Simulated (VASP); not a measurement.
All values below come from PBEsol GGA, VASP's PBE PAW potentials (set 64) (plane waves; VASP).

VASP ran on this input.

**POSCAR**
```
YN(110) slab
1.0
  3.4333366367   0.0000000000   0.0000000000
  0.0000000000   4.8554713655   0.0000000000
  0.0000000000   0.0000000000  25.2246145170
Y N
6 6
Cartesian
  0.0000000000   0.0000000000   8.3206417938
  1.7166683183   2.4277356827  10.0373029348
  0.0000000000   0.0000000000  11.7539640757
  1.7166683183   2.4277356827  13.4706504413
  0.0000000000   0.0000000000  15.1873115822
  1.7166683183   2.4277356827  16.9039727232
  1.7166683183   0.0000000000  10.0373029348
  0.0000000000   2.4277356827   8.3206417938
  1.7166683183   0.0000000000  13.4706504413
  0.0000000000   2.4277356827  11.7539640757
  1.7166683183   0.0000000000  16.9039727232
  0.0000000000   2.4277356827  15.1873115822
```

**INCAR**
```
! general
SYSTEM   =  YN(110) slab
PREC     =  Normal
ENCUT    =  450
LREAL    =  .FALSE.
LASPH    =  .TRUE.

! electronic loop
EDIFF    =  1E-5
NELM     =  100
NELMIN   =  4
ALGO     =  Normal
LMAXMIX  =  4

! smearing
ISMEAR   =  0
SIGMA    =  0.05

! functional
GGA      =  PS

! ions
IBRION   =  2
NSW      =  50
ISIF     =  2
EDIFFG   =  -0.03

! output
LWAVE    =  .TRUE.
LCHARG   =  .FALSE.

! other
LDIPOL   =  .TRUE.
IDIPOL   =  3
DIPOL    =  0.5 0.5 0.5
```

**KPOINTS**
```
Automatic mesh
0
Gamma
6 4 1
0 0 0
```

POTCAR, in this order: Y_sv N (PBE.64 set). Program: vasp_std.

Task: Estimate the energy per atom (σ→0).

Result: 
| Item | Value |
|---|---|
| energy per atom (σ→0) | -9168 meV/atom |

**OSZICAR**
```
...
DAV:   5    -0.110017222879E+03   -0.47054E-07   -0.23548E-05  1189   0.212E-02
  13 F= -.11001722E+03 E0= -.11001722E+03  d E =-.978909E-04
       N       E                     dE             d eps       ncg     rms          rms(c)
DAV:   1    -0.110017074335E+03    0.14850E-03   -0.61068E-02  1368   0.120E+00    0.145E-01
DAV:   2    -0.110017335358E+03   -0.26102E-03   -0.29797E-03  1758   0.214E-01    0.965E-02
DAV:   3    -0.110017331692E+03    0.36669E-05   -0.21719E-04  1666   0.609E-02    0.529E-02
DAV:   4    -0.110017330819E+03    0.87211E-06   -0.28091E-05  1123   0.285E-02
  14 F= -.11001733E+03 E0= -.11001733E+03  d E =-.205831E-03
```

The cell is a thin slab with vacuum, built from YN (rock salt): (110) face.
